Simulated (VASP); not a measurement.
All values below come from r2SCAN meta-GGA, VASP's PBE PAW potentials (set 64) (plane waves; VASP).

The input files of a VASP run:

### INCAR
```
# general
SYSTEM  = WO3
PREC    = Accurate
ENCUT   = 520
LREAL   = .FALSE.
LASPH   = .TRUE.
NBANDS  = 60

# electronic loop
EDIFF   = 1E-7
NELM    = 100
ALGO    = Normal
LMAXMIX = 6
LMIXTAU = .TRUE.

# smearing
ISMEAR  = 0
SIGMA   = 0.01

# functional
METAGGA = R2SCAN

# output
LWAVE   = .FALSE.
LCHARG  = .FALSE.
NEDOS   = 1001

# other
LOPTICS = .TRUE.
LPEAD   = .TRUE.
CSHIFT  = 0.1
```

**POSCAR**
```
WO3
1
    3.8077272368     0.0000000000    -0.0000000000
    0.0000000000     3.8077272368    -0.0000000000
    0.0000000000     0.0000000000     3.8077272368
W O
1 3
Direct
  0.0000000000   0.0000000000   0.0000000000
  0.0000000000   0.0000000000   0.5000000000
  0.5000000000   0.0000000000   0.0000000000
  0.0000000000   0.5000000000   0.0000000000
```

### KPOINTS
```
Automatic mesh
0
Gamma
 13 13 13
```

POTCAR, in this order: W_sv O (PBE.64 set). Program: vasp_std.

Q: What does the run give for the energy per atom (σ→0)?

A: 
| Property | Value |
|---|---|
| energy per atom (σ→0) | -19.564 eV/atom |

**OSZICAR**
```
...
DAV:  19    -0.782551387992E+02   -0.15333E-04   -0.42997E-06 10540   0.886E-03    0.126E-01
DAV:  20    -0.782551359419E+02    0.28573E-05   -0.27198E-06 10512   0.672E-03    0.105E-01
DAV:  21    -0.782551475638E+02   -0.11622E-04   -0.52212E-06 10460   0.106E-02    0.623E-02
DAV:  22    -0.782551474417E+02    0.12205E-06   -0.67569E-07 11380   0.361E-03    0.436E-02
DAV:  23    -0.782551482216E+02   -0.77990E-06   -0.88856E-07 10852   0.455E-03    0.231E-02
DAV:  24    -0.782551482900E+02   -0.68366E-07   -0.29613E-07 11452   0.264E-03
   1 F= -.78255148E+02 E0= -.78255148E+02  d E =-.366031E-88
 imaginary and real dielectric function
```

The structure comes from a computed database's WO3 entry (Pm-3m); how it stands against other phases isn't given here. It was relaxed first.
